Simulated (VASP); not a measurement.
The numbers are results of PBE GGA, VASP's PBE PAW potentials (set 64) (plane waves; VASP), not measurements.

VASP input:

File POSCAR:
```
MgZn35O36
1
    4.9323206973    -8.5430314063     0.0000000000
    4.9323206973     8.5430314063     0.0000000000
    0.0000000000     0.0000000000    10.5847754337
Zn O Mg
35 36 1
Direct
  0.2222353253   0.1110817855   0.2508060505
  0.1110352174   0.2220881425   0.0005571804
  0.2223068183   0.1112418872   0.7504404043
  0.1107571331   0.2227675867   0.5000064651
  0.2215045167   0.4440930525   0.2509281544
  0.1110266226   0.5556278151   0.0005367073
  0.2231494630   0.4449227783   0.7507452472
  0.1105359711   0.5546184572   0.4999964147
  0.2222475797   0.7777815648   0.2508201815
  0.1110963474   0.8888691228   0.0007609734
  0.2223509252   0.7777410632   0.7504570721
  0.1110629258   0.8887261952   0.5007184033
  0.5555915340   0.1111190288   0.2507165810
  0.4444430199   0.2221924861   0.0006875397
  0.5554025436   0.1110802780   0.7505358090
  0.4450955995   0.2227152237   0.5001729062
  0.5557094036   0.4441175373   0.2512594911
  0.4445914861   0.5557067336   0.0009962121
  0.5550707353   0.4449941601   0.7505973480
  0.5558735741   0.7783090717   0.2514124108
  0.4444596665   0.8888812065   0.0008850933
  0.5551408108   0.7768512300   0.7505845320
  0.4454045676   0.8889136119   0.5002217394
  0.8888437960   0.1110846394   0.2507111568
  0.7777740774   0.2222367728   0.0007372134
  0.8891193136   0.1111709353   0.7504746734
  0.7777170511   0.2221837120   0.5008007385
  0.8887889688   0.4444278885   0.2506997276
  0.7777981257   0.5555524950   0.0007760000
  0.8889824844   0.4446738564   0.7504114559
  0.7764386352   0.5545626762   0.5000487094
  0.8888783579   0.7777307544   0.2508232620
  0.7777907266   0.8889132705   0.0008366490
  0.8887624955   0.7776157686   0.7504804710
  0.7768212513   0.8885887853   0.5002754203
  0.2221407220   0.1110907611   0.4403178512
  0.1109151902   0.2219571548   0.1901174108
  0.2222166964   0.1110124653   0.9401239477
  0.1113398492   0.2225054762   0.6901478191
  0.2233563418   0.4451069170   0.4404813130
  0.1109074292   0.5556724407   0.1901322934
  0.2222574977   0.4444625567   0.9403914590
  0.1112120488   0.5555046747   0.6901304545
  0.2223446355   0.7776378911   0.4403089580
  0.1110911563   0.8888300624   0.1903136200
  0.2222906949   0.7778836363   0.9401574981
  0.1111502216   0.8888898139   0.6904338675
  0.5556308172   0.1110306577   0.4401502057
  0.4444221750   0.2220935041   0.1902501025
  0.5555831318   0.1110781621   0.9402196141
  0.4444918675   0.2224461831   0.6902204731
  0.5541388486   0.4449624873   0.4407725365
  0.4444039164   0.5555977593   0.1909186743
  0.5555557378   0.4444471327   0.9402760216
  0.4443403272   0.5555743724   0.6883512440
  0.5544745649   0.7756664700   0.4409650949
  0.4444684918   0.8889006843   0.1904106110
  0.5556000600   0.7778463725   0.9402653869
  0.4445216379   0.8888310511   0.6902137815
  0.8884805690   0.1108232878   0.4401719894
  0.7777687283   0.2222201851   0.1902617689
  0.8888287209   0.1110981470   0.9401601699
  0.7778341370   0.2222985160   0.6903760601
  0.8884030564   0.4442600281   0.4401543878
  0.7777217347   0.5555544640   0.1902933231
  0.8888155360   0.4443839631   0.9400735755
  0.7775478877   0.5554422478   0.6901137342
  0.8886980774   0.7775629225   0.4402986706
  0.7777751201   0.8888904525   0.1903788942
  0.8889362371   0.7777910624   0.9402291057
  0.7777288903   0.8889007348   0.6902957570
  0.4437721753   0.5551677292   0.4998559309
```

**INCAR**
```
ALGO = Fast
EDIFF = 1E-6
ENCUT = 400
GGA = PE
ISMEAR = 0
ISPIN = 2
ISYM = 0
LASPH = T
LCHARG = F
LHYPERFINE = T
LMAXMIX = 4
LORBIT = 11
LREAL = Auto
LWAVE = T
MAGMOM = 72*0.0139
NELECT = 637.0
NELM = 100
NELMIN = 4
NUPDOWN = 1
PREC = Normal
SIGMA = 0.05
SYSTEM = MgZn35O36
```

**KPOINTS**
```
kpoints
0
G
 1 1 1
```

POTCAR, in this order: Zn O Mg (PBE.64 set). Program: vasp_gam. Read from the step before: WAVECAR.

Q: What will the output report for the largest plane-wave count, FFT grid (NGX, NGY, NGZ)?

A: 
largest plane-wave count: 8073
FFT grid (NGX, NGY, NGZ): 48 × 48 × 54

The cell is a supercell with a defect, built from ZnO (wurtzite): Mg_Zn, charge +1.
